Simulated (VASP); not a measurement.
## Gap, carriers and strain in GeW (Fm-3m)

Wanted: where the band edges of GeW lie, how heavy the carriers are and how strain moves the gap. The cell is generated by rule, not measured, and may not be a known phase.

Calculated with VASP 6.6.1; LDA; plane waves and PAW (W, Ge_d), in the first sound run; inputs show where later runs differ.

The structure was built from a prototype and need not be the compound's stable phase.

**1. The starting structure**

The structure is cubic, space group Fm-3m (No. 225). The conventional cell has a = 5.520 Å, b = 5.520 Å, c = 5.520 Å, α = 90.00°, β = 90.00°, γ = 90.00°. Nearest to W lie 6 Ge at 2.76 Å. Nearest to Ge lie 6 W at 2.76 Å. Farther neighbours are not listed.

As a file:

```cif
data_structure
_symmetry_space_group_name_H-M 'P 1'
_symmetry_Int_Tables_number 1
_cell_length_a 3.9032
_cell_length_b 3.9032
_cell_length_c 3.9032
_cell_angle_alpha 60.000
_cell_angle_beta 60.000
_cell_angle_gamma 60.000
_cell_volume 42.05
loop_
_atom_site_label
_atom_site_type_symbol
_atom_site_fract_x
_atom_site_fract_y
_atom_site_fract_z
_atom_site_occupancy
W1 W 0.00000 0.00000 0.00000 1
Ge2 Ge 0.50000 0.50000 0.50000 1
```

**2. Relaxation of the atoms**

The cell is kept as given; the atoms are relaxed first, so that no residual force shifts the band edges.

File INCAR:

```
SYSTEM = GeW
PREC = Accurate
ENCUT = 410
EDIFF = 1E-06
NELM = 100
ISMEAR = 0
SIGMA = 0.02
LREAL = .FALSE.
ALGO = Normal
GGA = CA
NBANDS = 16
LORBIT = 11
LWAVE = .FALSE.
LCHARG = .FALSE.
KPAR = 4
IBRION = 2
NSW = 40
ISIF = 2
EDIFFG = -0.005
```

File POSCAR:

```
GeW
1.0
    0.0000000000      2.7600000000      2.7600000000
    2.7600000000      0.0000000000      2.7600000000
    2.7600000000      2.7600000000      0.0000000000
W Ge
1 1
Direct
    0.0000000000      0.0000000000      0.0000000000
    0.5000000000      0.5000000000      0.5000000000
```

File KPOINTS:

```
Automatic mesh
0
Gamma
8 8 8
0 0 0
```

The projector-augmented-wave data sets are W and Ge_d (LDA family, release 64).

On the command line:

```
> mpirun -np 4 vasp_std
```

The log of the run:

```text
[banner, memory and clock lines left out]
running    4 mpi-ranks, on    1 nodes
 distrk:  each k-point on    1 cores,    4 groups
 distr:  one band on    1 cores,    1 groups

 POSCAR found type information on POSCAR W Ge
 POSCAR found :  2 types and       2 ions
 LDA part: xc-table for (Slater(with rela. corr.)+CA(PZ))
 , standard interpolation
 POSCAR, INCAR and KPOINTS ok, starting setup
 FFT: planning ... GRIDC
 FFT: planning ... GRID_SOFT
 FFT: planning ... GRID
 WAVECAR not read
 entering main loop
       N       E                     dE             d eps       ncg     rms          rms(c)
DAV:   1     0.916525245088E+02    0.91653E+02   -0.89400E+03  1000   0.230E+03
DAV:   2    -0.664451519871E+01   -0.98297E+02   -0.95457E+02  1064   0.428E+02
DAV:   3    -0.177746810899E+02   -0.11130E+02   -0.11023E+02  1064   0.956E+01
DAV:   4    -0.180479106260E+02   -0.27323E+00   -0.27317E+00  1200   0.158E+01
DAV:   5    -0.180522029510E+02   -0.42923E-02   -0.42922E-02  1096   0.220E+00    0.123E+01
DAV:   6    -0.167117724845E+02    0.13404E+01   -0.63885E+00  1216   0.103E+01    0.241E+00
DAV:   7    -0.166688877876E+02    0.42885E-01   -0.23840E-01  1160   0.565E+00    0.218E+00
DAV:   8    -0.166556718949E+02    0.13216E-01   -0.51339E-02  1232   0.260E+00    0.232E-01
DAV:   9    -0.166544202312E+02    0.12517E-02   -0.65877E-03  1200   0.138E+00    0.180E-01
DAV:  10    -0.166543352114E+02    0.85020E-04   -0.25689E-04  1056   0.170E-01    0.228E-02
DAV:  11    -0.166543259013E+02    0.93101E-05   -0.60389E-05  1200   0.125E-01    0.205E-02
DAV:  12    -0.166543247471E+02    0.11542E-05   -0.33143E-06  1168   0.202E-02    0.387E-03
DAV:  13    -0.166543247221E+02    0.24997E-07   -0.31270E-07   568   0.699E-03
   1 F= -.16654325E+02 E0= -.16653468E+02  d E =-.166543E+02
 curvature:   0.00 expect dE= 0.000E+00 dE for cont linesearch  0.000E+00
 trial: gam= 0.00000 g(F)=  0.143E-59 g(S)=  0.000E+00 ort = 0.000E+00 (trialstep = 0.100E+01)
 search vector abs. value=  0.100E-09
 reached required accuracy - stopping structural energy minimisation
```

It took 5.6 s on 4 MPI ranks of AMD EPYC 7R43, shared host; peak memory 0.45 GiB; 20 s of CPU time.

Lines that name or quote the potential files are left out of all logs, and their timing lines are given in words.

From OUTCAR (step 2):

```text
ion  position               nearest neighbor table
   1  0.000  0.000  0.000-   2 2.76   2 2.76   2 2.76   2 2.76   2 2.76   2 2.76
   2  0.500  0.500  0.500-   1 2.76   1 2.76   1 2.76   1 2.76   1 2.76   1 2.76

  LATTYP: Found a face centered cubic cell.
 ALAT       =     5.5200000000

 Subroutine GETGRP returns: Found 48 space group operations
 (whereof 48 operations were pure point group operations)

The static configuration has the point symmetry O_h .

 Found     29 irreducible k-points:

   k-points           NKPTS =     29   k-points in BZ     NKDIM =     29   number of bands    NBANDS=     16

   dimension x,y,z NGX =    28 NGY =   28 NGZ =   28
   dimension x,y,z NGXF=    56 NGYF=   56 NGZF=   56

   ENCUT  =  410.0 eV  30.13 Ry    5.49 a.u.   6.44  6.44  6.44*2*pi/ulx,y,z

   NELECT =      20.0000    total number of electrons

 k-points in reciprocal lattice and weights: Automatic mesh
   0.00000000  0.00000000  0.00000000       0.002
   0.12500000  0.00000000  0.00000000       0.016
   0.25000000  0.00000000  0.00000000       0.016
   0.37500000  0.00000000  0.00000000       0.016
   0.50000000  0.00000000  0.00000000       0.008
   0.12500000  0.12500000  0.00000000       0.012
   0.25000000  0.12500000  0.00000000       0.047
   0.37500000  0.12500000  0.00000000       0.047
   0.50000000  0.12500000  0.00000000       0.047
[...]
-0.37500000  0.50000000  0.12500000       0.023
  -0.25000000  0.50000000  0.25000000       0.012

 average (electrostatic) potential at core
       1 -41.6605       2 -74.6097

 E-fermi :   5.1501

 k-point     1 :       0.0000    0.0000    0.0000
  band No.  band energies     occupation
    ...
      7       3.9253      2.00000
      8       3.9253      2.00000
      9       3.9253      2.00000
     10       4.3789      2.00000
     11       4.3789      2.00000
     12       7.1417      0.00000
     13       7.1417      0.00000
     14       7.1417      0.00000
     15      10.0243      0.00000
     16      13.6318      0.00000

 k-point     2 :       0.1250    0.0000    0.0000
  band No.  band energies     occupation
    ...
      7       3.4583      2.00000
      8       3.7122      2.00000
      9       3.7122      2.00000
     10       4.2087      2.00000
     11       4.2087      2.00000
     12       6.2656      0.00000
     13       7.9501      0.00000
     14       7.9501      0.00000
     15      11.3476      0.00000
     16      13.7930      0.00000

 k-point     3 :       0.2500    0.0000    0.0000
  band No.  band energies     occupation
    ...
      7       2.0255      2.00000
      8       2.9205      2.00000
      9       2.9205      2.00000
     10       4.6124      2.00000
     11       4.6124      2.00000
     12       5.6778      0.00000
     13       9.4899      0.00000
     14       9.4899      0.00000
     15      11.7069      0.00000
     16      14.4268      0.00000

  Total       -7.5975218     -7.5975218     -7.5975218     -0.0000000     -0.0000000      0.0000000
  in kB     -289.4844888   -289.4844888   -289.4844888     -0.0000000     -0.0000000      0.0000000
  external PRESSURE =    -289.4844888 kB  Pullay stress =       0.0000000 kB

  energy-cutoff  :      410.00
  volume of cell :       42.05
      direct lattice vectors                 reciprocal lattice vectors
     0.000000000  2.760000000  2.760000000    -0.181159420  0.181159420  0.181159420
     2.760000000  0.000000000  2.760000000     0.181159420 -0.181159420  0.181159420
     2.760000000  2.760000000  0.000000000     0.181159420  0.181159420 -0.181159420

 POSITION                                       TOTAL-FORCE (eV/Angst)
 -----------------------------------------------------------------------------------
      0.00000      0.00000      0.00000        -0.000000      0.000000      0.000000
      2.76000      2.76000      2.76000         0.000000     -0.000000     -0.000000
 -----------------------------------------------------------------------------------
    total drift:                                0.000000      0.000000      0.000000

  FREE ENERGIE OF THE ION-ELECTRON SYSTEM (eV)
  ---------------------------------------------------
  free  energy   TOTEN  =       -16.6543247221 eV

  energy  without entropy=      -16.6526115688  energy(sigma->0) =      -16.65346815

 reached required accuracy - stopping structural energy minimisation

 total charge
# of ion       s       p       d       tot
------------------------------------------
    1        0.470   0.324   3.888   4.682
    2        1.121   1.209  10.033  12.363
--------------------------------------------------
tot          1.591   1.533  13.921  17.045

[... 3 further parts left out ...]
```

CONTCAR:

```
GeW
   1.00000000000000
     0.0000000000000000    2.7599999999999998    2.7599999999999998
     2.7599999999999998    0.0000000000000000    2.7599999999999998
     2.7599999999999998    2.7599999999999998    0.0000000000000000
  W               Ge
     1     1
Direct
     0.0000000000000000    0.0000000000000000    0.0000000000000000
     0.5000000000000000    0.5000000000000000    0.5000000000000000
```

The k-mesh is coarse for a metal. The data set W keeps the semicore shell frozen, which is cheaper and a little less accurate. The run keeps the 48 symmetry operations of its start, so it cannot find a distortion of lower symmetry.

The forces vanish from the start, and no atom moves.

Numbers from this step:

| Item | Value |
| --- | --- |
| SCF cycles | 13 |
| electrons | 20 |
| bands | 16 |
| irreducible k-points | 29 |
| symmetry operations | 48 |
| free energy (TOTEN) | -16.65 eV |
| energy at zero smearing | -16.65 eV |
| Fermi energy | 5.150 eV |
| pressure | -28.95 GPa |
| metallic | yes |

**3. Bands on a dense mesh**

A dense even mesh and a path are solved together, since either alone can miss a band edge.

INCAR: that of step 2 with these lines changed.

```diff
@@ -10,3 +10,3 @@
 GGA = CA
-NBANDS = 16
+NBANDS = 22
 LORBIT = 11
@@ -15,5 +15,2 @@
 KPAR = 4
-IBRION = 2
-NSW = 40
 ISIF = 2
-EDIFFG = -0.005
```

POSCAR is that of step 2.

File KPOINTS:

```
Automatic mesh
0
Gamma
12 12 12
0 0 0
```

File KPOINTS_OPT:

```
Line mode
24
Line-mode
Reciprocal
  0.00000000   0.00000000   0.00000000 GAMMA
  0.50000000   0.00000000   0.50000000 X

  0.50000000   0.00000000   0.50000000 X
  0.50000000   0.25000000   0.75000000 W

  0.50000000   0.25000000   0.75000000 W
  0.37500000   0.37500000   0.75000000 K

  0.37500000   0.37500000   0.75000000 K
  0.00000000   0.00000000   0.00000000 GAMMA

  0.00000000   0.00000000   0.00000000 GAMMA
  0.50000000   0.50000000   0.50000000 L

  0.50000000   0.50000000   0.50000000 L
  0.62500000   0.25000000   0.62500000 U

  0.62500000   0.25000000   0.62500000 U
  0.50000000   0.25000000   0.75000000 W

  0.50000000   0.25000000   0.75000000 W
  0.50000000   0.50000000   0.50000000 L

  0.50000000   0.50000000   0.50000000 L
  0.37500000   0.37500000   0.75000000 K

  0.62500000   0.25000000   0.62500000 U
  0.50000000   0.00000000   0.50000000 X
```

On the command line:

```
> mpirun -np 4 vasp_std
```

The log of the run:

```text
[... set-up lines as in an earlier step ...]
 entering main loop
       N       E                     dE             d eps       ncg     rms          rms(c)
DAV:   1     0.116248942344E+03    0.11625E+03   -0.79475E+03  4040   0.165E+03
DAV:   2    -0.926488495376E+00   -0.11718E+03   -0.11041E+03  3396   0.448E+02
DAV:   3    -0.175860402256E+02   -0.16660E+02   -0.16460E+02  3672   0.843E+01
DAV:   4    -0.180442811411E+02   -0.45824E+00   -0.45805E+00  3648   0.146E+01
DAV:   5    -0.180498428439E+02   -0.55617E-02   -0.55616E-02  3708   0.188E+00    0.123E+01
DAV:   6    -0.167285052078E+02    0.13213E+01   -0.44222E+00  4180   0.751E+00    0.239E+00
DAV:   7    -0.166852154769E+02    0.43290E-01   -0.21113E-01  3874   0.436E+00    0.225E+00
DAV:   8    -0.166718518961E+02    0.13364E-01   -0.38710E-02  4322   0.180E+00    0.255E-01
DAV:   9    -0.166707414786E+02    0.11104E-02   -0.42200E-03  4240   0.908E-01    0.174E-01
DAV:  10    -0.166706616597E+02    0.79819E-04   -0.19302E-04  4392   0.164E-01    0.219E-02
DAV:  11    -0.166706546038E+02    0.70560E-05   -0.41061E-05  4272   0.902E-02    0.193E-02
DAV:  12    -0.166706537971E+02    0.80666E-06   -0.17026E-06  3458   0.135E-02
   1 F= -.16670654E+02 E0= -.16670309E+02  d E =-.690097E-03
 Start KPOINTS_OPT (optional k-point list driver)
k-point batch [1-72\240]
       N       E                     dE             ncg
DAV:   1    -0.266482144214E+04   -0.43724E+05     3912
DAV:   2    -0.114036780272E+05   -0.87389E+04     3388
DAV:   3    -0.126374710692E+05   -0.12338E+04     3714
DAV:   4    -0.126719424989E+05   -0.34471E+02     3678
DAV:   5    -0.126723628307E+05   -0.42033E+00     3756
DAV:   6    -0.126723713669E+05   -0.85362E-02     3728
DAV:   7    -0.126723715972E+05   -0.23037E-03     3752
DAV:   8    -0.126723716039E+05   -0.67291E-05     3102
DAV:   9    -0.126723716044E+05   -0.45406E-06     2544
[...]
k-point batch [217-240\240]
       N       E                     dE             ncg
DAV:   1     0.280749738868E+05   -0.16601E+05     1278
DAV:   2     0.250024802335E+05   -0.30725E+04     1110
DAV:   3     0.245603222948E+05   -0.44216E+03     1248
DAV:   4     0.245469577928E+05   -0.13365E+02     1206
DAV:   5     0.245467902711E+05   -0.16752E+00     1290
DAV:   6     0.245467869415E+05   -0.33296E-02     1212
DAV:   7     0.245467868537E+05   -0.87767E-04     1278
DAV:   8     0.245467868512E+05   -0.25454E-05     1114
DAV:   9     0.245467868511E+05   -0.13610E-06      798
```

The job ended after 39 s (4 MPI ranks; peak memory 0.67 GiB; 2.5 min of CPU time).

From OUTCAR (step 3):

```text
The static configuration has the point symmetry O_h .

 Found     72 irreducible k-points:

   k-points           NKPTS =     72   k-points in BZ     NKDIM =     72   number of bands    NBANDS=     22

   NELECT =      20.0000    total number of electrons

 E-fermi :   5.0716

 k-point     1 :       0.0000    0.0000    0.0000
  band No.  band energies     occupation
    ...
      7       3.9233      2.00000
      8       3.9233      2.00000
      9       3.9233      2.00000
     10       4.3778      2.00000
     11       4.3778      2.00000
     12       7.1437      0.00000
     13       7.1437      0.00000
     14       7.1437      0.00000
     15      10.0254      0.00000
     16      13.6309      0.00000
    ...

 k-point     2 :       0.0833    0.0000    0.0000
  band No.  band energies     occupation
    ...
      7       3.7243      2.00000
      8       3.8907      2.00000
      9       3.8907      2.00000
     10       4.2048      2.00000
     11       4.2048      2.00000
     12       6.6362      0.00000
     13       7.5405      0.00000
     14       7.5405      0.00000
     15      10.7356      0.00000
     16      13.7388      0.00000
    ...

  Total       -7.6363020     -7.6363020     -7.6363020      0.0000000      0.0000000      0.0000000
  in kB     -290.9621080   -290.9621080   -290.9621080      0.0000000      0.0000000      0.0000000
  external PRESSURE =    -290.9621080 kB  Pullay stress =       0.0000000 kB

 POSITION                                       TOTAL-FORCE (eV/Angst)
 -----------------------------------------------------------------------------------
      0.00000      0.00000      0.00000         0.000000     -0.000000     -0.000000
      2.76000      2.76000      2.76000        -0.000000      0.000000      0.000000
 -----------------------------------------------------------------------------------
    total drift:                                0.000000      0.000000      0.000000

  FREE ENERGIE OF THE ION-ELECTRON SYSTEM (eV)
  ---------------------------------------------------
  free  energy   TOTEN  =       -16.6706537971 eV

  energy  without entropy=      -16.6699637000  energy(sigma->0) =      -16.67030875

 total charge
# of ion       s       p       d       tot
------------------------------------------
    1        0.464   0.325   3.891   4.680
    2        1.121   1.210  10.033  12.364
--------------------------------------------------
tot          1.585   1.534  13.924  17.044

[... 6 parts as in an earlier step ...]

[... 6 further parts left out ...]
```

This step gave:

* SCF cycles: 12
* bands: 22
* irreducible k-points: 72
* free energy (TOTEN): -16.67 eV
* energy at zero smearing: -16.67 eV
* Fermi energy: 5.072 eV
* pressure: -29.10 GPa

The electronic bands at the labelled points (eV, zero at the Fermi level; # counts the bands kept):

| point | #2 | #3 | #4 | #5 | #6 | #7 | #8 | #9 |
| --- | --- | --- | --- | --- | --- | --- | --- | --- |
| Γ | -1.15 | -1.15 | -1.15 | -0.69 | -0.69 | 2.07 | 2.07 | 2.07 |
| 0.52 of the way | -3.55 | -1.89 | -1.15 | -1.15 | -0.34 | 2.24 | 2.24 | 2.66 |
| X | -3.43 | -2.42 | -0.29 | -0.29 | 0.00 | 0.80 | 0.80 | 0.80 |
| 0.48 of the way | -3.39 | -2.73 | -2.24 | 0.15 | 0.40 | 0.80 | 0.86 | 1.82 |
| W | -3.32 | -3.18 | -3.18 | 0.43 | 0.78 | 0.78 | 0.80 | 2.06 |
| 0.48 of the way | -3.64 | -3.30 | -2.57 | -0.16 | 0.59 | 1.13 | 1.19 | 2.29 |
| K | -3.79 | -3.34 | -2.07 | -0.73 | 0.51 | 1.26 | 1.48 | 2.81 |
| 0.48 of the way | -3.70 | -2.51 | -2.48 | -0.52 | 0.18 | 1.20 | 2.42 | 6.38 |
| Γ | -1.15 | -1.15 | -1.15 | -0.69 | -0.69 | 2.07 | 2.07 | 2.07 |
| 0.48 of the way | -2.90 | -2.09 | -2.09 | -0.51 | -0.51 | 0.62 | 4.28 | 4.28 |
| L | -5.74 | -2.92 | -2.92 | 0.33 | 0.33 | 0.77 | 4.35 | 6.86 |
| 0.52 of the way | -5.11 | -3.04 | -2.64 | 0.06 | 0.34 | 0.65 | 3.43 | 4.63 |
| U | -3.79 | -3.34 | -2.07 | -0.73 | 0.51 | 1.26 | 1.48 | 2.81 |
| 0.52 of the way | -3.64 | -3.30 | -2.57 | -0.16 | 0.59 | 1.13 | 1.19 | 2.29 |
| W | -3.32 | -3.18 | -3.18 | 0.43 | 0.78 | 0.78 | 0.80 | 2.06 |
| 0.52 of the way | -5.04 | -3.03 | -2.66 | 0.14 | 0.29 | 0.62 | 3.65 | 3.69 |
| L | -5.74 | -2.92 | -2.92 | 0.33 | 0.33 | 0.77 | 4.35 | 6.86 |
| 0.48 of the way | -5.21 | -3.02 | -2.69 | 0.11 | 0.34 | 0.64 | 3.65 | 4.81 |
| K | -3.79 | -3.34 | -2.07 | -0.73 | 0.51 | 1.26 | 1.48 | 2.81 |
| jump to U | -3.79 | -3.34 | -2.07 | -0.73 | 0.51 | 1.26 | 1.48 | 2.81 |
| 0.48 of the way | -3.41 | -2.77 | -1.31 | -0.89 | 0.72 | 0.93 | 1.30 | 1.35 |
| X | -3.43 | -2.42 | -0.29 | -0.29 | 0.00 | 0.80 | 0.80 | 0.80 |

Of the projections kept (W, Ge), the largest for each band there; the rest of the weight can lie on other orbitals:

```
point       #2      #3       #4       #5      #6       #7       #8       #9
    Γ   W 0.96  W 0.96   W 0.96   W 0.94  W 0.94  Ge 0.88  Ge 0.88  Ge 0.88
    X  Ge 0.59  W 0.95  Ge 0.71  Ge 0.71  W 0.95   W 1.00   W 1.00   W 0.90
    W   W 0.67  W 0.63   W 0.63   W 0.93  W 0.83   W 0.83   W 1.00   W 0.86
    K   W 0.67  W 0.54   W 0.70   W 0.88  W 1.00   W 0.93   W 0.88   W 0.72
    Γ   W 0.96  W 0.96   W 0.96   W 0.94  W 0.94  Ge 0.88  Ge 0.88  Ge 0.88
    L   W 0.67  W 0.74   W 0.74   W 0.99  W 0.99   W 0.97  Ge 0.64   W 0.69
```

The electronic bands as a text plot (rows in eV, shown from -8.0 to 3.4 only):

```
    3.2 |                *      *             *            * *
    2.7 |    **         *           *        * *    *
    2.3 |***** *     ***    ********            ****        * *
    1.8 |     **   **     **     * *          *              *
    1.3 |       * *    **********   *          **  *         ***
    0.8 |       ********             ** *******  ************ ***
    0.3 |         ***** ******         ***********************  *
   -0.1 |    *******   *  *** *        *     *  *   *      **
   -0.6 |****  **       **   ******* **       **             *  *
   -1.1 |******   *            ******                         **
   -1.6 | ***                  **   *
   -2.0 |    ***   *    **    **     **        *             **
   -2.5 |  *    ****   *  *****      * *    *** *   **     **  **
   -3.0 |   *       ***   *** *       * *******  ************
   -3.5 |    *  **********   *                 ****          ****
   -3.9 |     **        **             *       *   *         *
   -4.4 |                 ***                 *     *       *
   -4.9 |                               *    *       *     *
   -5.4 |                                  **         *   *
   -5.9 |                                **            ***
   -6.3 |
   -6.8 |
   -7.3 |
   -7.8 |
         Γ       X    W  K        Γ      L     U  W     L   K|U X
```

At -29.1 GPa the cell is away from the equilibrium volume of this level: left free, it would shrink.

(Part 1 of 3 ends here.)

[Lines on the potential files, build, host, timing and source positions are cut from VASP's logs without a mark.]

[Logs are printed without paths, hosts, clocks, repeated set-up lines and the standing remarks that a program may print on its own settings, such as how far it seeks lower states.]

[Hosts, paths, dates, database ids (printed as entryN), source tags and the programs' standing remarks are cut or masked in the printed files.]

[In band tables of VASP the shares of atoms and orbitals are scaled to a sum of 1 inside the atoms' spheres.]
